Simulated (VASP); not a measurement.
Computed with vdW-DF2, VASP's PBE PAW potentials (set 64) (plane waves; VASP 6.6.1).

Input for VASP

### KPOINTS
```
Automatic mesh
0
Gamma
6 6 6
0 0 0
```

**INCAR**
```
SYSTEM = Ag2O
PREC = Accurate; ENCUT = 520; LREAL = .FALSE.
LASPH = .TRUE.
EDIFF = 1E-6; NELM = 100; ALGO = Normal
LMAXMIX = 4
ISMEAR = 1; SIGMA = 0.1
GGA = ML; LUSE_VDW = .TRUE.; AGGAC = 0.0
ZAB_VDW = -1.8867
IBRION = 2; NSW = 60; ISIF = 3
EDIFFG = -0.02
LWAVE = .FALSE.; LCHARG = .FALSE.
```

### POSCAR
```
Ag2O
1.0
  4.9335258228   0.0000000000   0.0000000000
  0.0000000000   4.9335258228   0.0000000000
  0.0000000000   0.0000000000   4.9335258228
Ag O
4 2
Cartesian
  3.7001443671   1.2333814557   3.7001443671
  1.2333814557   3.7001443671   3.7001443671
  3.7001443671   3.7001443671   1.2333814557
  1.2333814557   1.2333814557   1.2333814557
  0.0000000000   0.0000000000   0.0000000000
  2.4667629114   2.4667629114   2.4667629114
```

POTCAR, in this order: Ag O (PBE.64 set). Program: vasp_std.

The resulting files:

File OSZICAR:
```
       N       E                     dE             d eps       ncg     rms          rms(c)
DAV:   1     0.393559498322E+03    0.39356E+03   -0.28404E+04  1320   0.160E+03
DAV:   2     0.132058915922E+02   -0.38035E+03   -0.36835E+03  1469   0.351E+02
DAV:   3    -0.108454209774E+02   -0.24051E+02   -0.23770E+02  1479   0.848E+01
DAV:   4    -0.112006316829E+02   -0.35521E+00   -0.35466E+00  1421   0.112E+01
DAV:   5    -0.112049670595E+02   -0.43354E-02   -0.43332E-02  1547   0.118E+00    0.184E+01
DAV:   6    -0.652314540269E+01    0.46818E+01   -0.36845E+01  1676   0.399E+01    0.110E+01
DAV:   7    -0.582913858415E+01    0.69401E+00   -0.41266E+00  1538   0.155E+01    0.703E+00
DAV:   8    -0.589549665980E+01   -0.66358E-01   -0.15686E+00  1338   0.696E+00    0.263E+00
DAV:   9    -0.582050635110E+01    0.74990E-01   -0.28821E-01  1412   0.309E+00    0.394E-01
DAV:  10    -0.582132179907E+01   -0.81545E-03   -0.95605E-03  1360   0.681E-01    0.283E-01
DAV:  11    -0.582084537060E+01    0.47643E-03   -0.14996E-03  1441   0.244E-01    0.899E-02
DAV:  12    -0.582088971265E+01   -0.44342E-04   -0.13202E-04  1537   0.750E-02    0.313E-02
DAV:  13    -0.582088173283E+01    0.79798E-05   -0.58853E-05  1410   0.482E-02    0.658E-03
DAV:  14    -0.582088104825E+01    0.68457E-06   -0.38926E-06  1238   0.159E-02
   1 F= -.58208810E+01 E0= -.58210501E+01  d E =-.582088E+01
       N       E                     dE             d eps       ncg     rms          rms(c)
DAV:   1    -0.584116828837E+01   -0.20287E-01   -0.32731E-01  1451   0.441E+00    0.103E+00
DAV:   2    -0.582214923497E+01    0.19019E-01   -0.10226E-01  1566   0.199E+00    0.390E-01
DAV:   3    -0.582147876940E+01    0.67047E-03   -0.35095E-03  1851   0.441E-01    0.246E-01
DAV:   4    -0.582136185994E+01    0.11691E-03   -0.51139E-04  1647   0.156E-01    0.153E-01
DAV:   5    -0.582127397509E+01    0.87885E-04   -0.11107E-04  1367   0.724E-02    0.184E-02
DAV:   6    -0.582127179792E+01    0.21772E-05   -0.31503E-05  1510   0.316E-02    0.380E-03
DAV:   7    -0.582127223702E+01   -0.43909E-06   -0.72144E-07   819   0.573E-03
   2 F= -.58212722E+01 E0= -.58214411E+01  d E =-.391189E-03
```

OUTCAR:
```
------------------------ aborting loop because EDIFF is reached ----------------------------------------
  FORCE on cell =-STRESS in cart. coord.  units (eV):
  Direction    XX          YY          ZZ          XY          YZ          ZX
  --------------------------------------------------------------------------------------
  Total       -0.0370320     -0.0370320     -0.0370320     -0.0000000      0.0000000     -0.0000000
  in kB       -0.4916571     -0.4916571     -0.4916571     -0.0000000      0.0000000     -0.0000000
  external PRESSURE =      -0.4916571 kB  Pullay stress =       0.0000000 kB
  volume of cell :      120.68
      direct lattice vectors                 reciprocal lattice vectors
     4.941685439  0.000000000  0.000000000     0.202360108 -0.000000000  0.000000000
     0.000000000  4.941685439  0.000000000    -0.000000000  0.202360108 -0.000000000
    -0.000000000  0.000000000  4.941685439    -0.000000000 -0.000000000  0.202360108
  FREE ENERGIE OF THE ION-ELECTRON SYSTEM (eV)
  ---------------------------------------------------
  free  energy   TOTEN  =        -5.8212722370 eV

  energy  without entropy=       -5.8217788448  energy(sigma->0) =       -5.82144111

 reached required accuracy - stopping structural energy minimisation
```
(Selected blocks of OUTCAR.)

CONTCAR:
```
Ag2O
   1.00000000000000
     4.9416854392827396    0.0000000000000000    0.0000000000000000
     0.0000000000000000    4.9416854392827396    0.0000000000000000
    -0.0000000000000000    0.0000000000000000    4.9416854392827396
  Ag              O
     4     2
Direct
     0.7500000000000000    0.2500000000000000    0.7500000000000000
     0.2500000000000000    0.7500000000000000    0.7500000000000000
     0.7500000000000000    0.7500000000000000    0.2500000000000000
     0.2500000000000000    0.2500000000000000    0.2500000000000000
     0.0000000000000000    1.0000000000000000    0.0000000000000000
     0.5000000000000000    0.5000000000000000    0.5000000000000000
```

The compound is Ag2O in the cuprite structure. This run relaxes it. Symmetry was kept, so distortions that lower it aren't found. The start is the result of an earlier pass.
